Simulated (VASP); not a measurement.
Calculation: PBE GGA, VASP's PBE PAW potentials (set 64) (plane waves; VASP).

Gaps are without spin-orbit coupling.

**Question.** Order these relaxed crystals by band gap, smallest first: NaBr, Fm-3m (225); BaSnO3, Pm-3m (221); SrF2, Fm-3m (225); CsCl, Pm-3m (221).

**Answer.** BaSnO3, Pm-3m (221) (0.33 eV), NaBr, Fm-3m (225) (4.09 eV), CsCl, Pm-3m (221) (4.99 eV), SrF2, Fm-3m (225) (6.73 eV)
